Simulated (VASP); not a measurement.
VASP runs on WC (wc) share one base input (PBE GGA, plane waves, VASP's PBE PAW potentials (set 64)) and change the settings named in each case.

POSCAR:
```
WC
1
    1.4526280000    -2.5409870000     0.0000000000
    1.4526280000     2.5409870000     0.0000000000
    0.0000000000     0.0000000000     2.7686920000
W C
1 1
Direct
  0.0000000000   0.0000000000   0.0000000000
  0.3588770000   0.6922110000   0.5000000000
```

### INCAR
```
SYSTEM = WC
PREC = Accurate
ENCUT = 520
EDIFF = 1E-6
NELM = 100
ALGO = Normal
LREAL = .FALSE.
LASPH = .TRUE.
ISMEAR = 1
SIGMA = 0.1
GGA = PE
LMAXMIX = 6
LWAVE = .FALSE.
LCHARG = .FALSE.
ISIF = 2
```

**KPOINTS**
```
kpoints
0
Gamma
 13 13 12
```

POTCAR, in this order: W_sv C (PBE.64 set). Program: vasp_std.

```
change                                    E(σ→0) (eV/atom)  largest force (eV/Å)  −TS (eV)
----------------------------------------  ----------------  --------------------  --------
base run                                          -11.1721                 1.285   -0.0001
ISMEAR = 0, NELECT = 17.5, SIGMA = 0.05                ___                   ___       ___
ISMEAR = 0, NELECT = 17.9, SIGMA = 0.05           -11.7309                 1.240   -0.0005
ISMEAR = 0, NELECT = 17.98, SIGMA = 0.05               ___                   ___   -0.0005
ISMEAR = 0, NELECT = 18.02, SIGMA = 0.05          -11.0587                 1.292   -0.0004
ISMEAR = 0, NELECT = 18.1, SIGMA = 0.05           -10.5969                 1.308   -0.0002
ISMEAR = 0, NELECT = 18.5, SIGMA = 0.05            -8.0958                 1.244   -0.0006
```

### Question
Complete the blanks.

### Answer

- ISMEAR = 0, NELECT = 17.5, SIGMA = 0.05, E(σ→0) (eV/atom): -13.8825
- ISMEAR = 0, NELECT = 17.5, SIGMA = 0.05, largest force (eV/Å): 1.169
- ISMEAR = 0, NELECT = 17.5, SIGMA = 0.05, −TS (eV): -0.0014
- ISMEAR = 0, NELECT = 17.98, SIGMA = 0.05, E(σ→0) (eV/atom): -11.2850
- ISMEAR = 0, NELECT = 17.98, SIGMA = 0.05, largest force (eV/Å): 1.278

The neutral cell has 18 electrons. Charged cells carry a uniform compensating background, and their total energies depend on where the zero of the electrostatic potential is set (its cell average), so the lower energy with fewer electrons doesn't mean that the charged crystal is more stable. Unless said otherwise, spin-orbit coupling is left out, though it shifts the bands of the heavy elements here.

Left out are runs that ran out of time, are held back, or changed the cell or the kind of run, fixed moments of cells without a moment, rows past the twelfth, gaps on odd meshes, pressures of charged cells and columns that move by less than the noise.

The compound is WC in the wc structure. The cell was not relaxed at this level, it is distorted from the ideal structure.
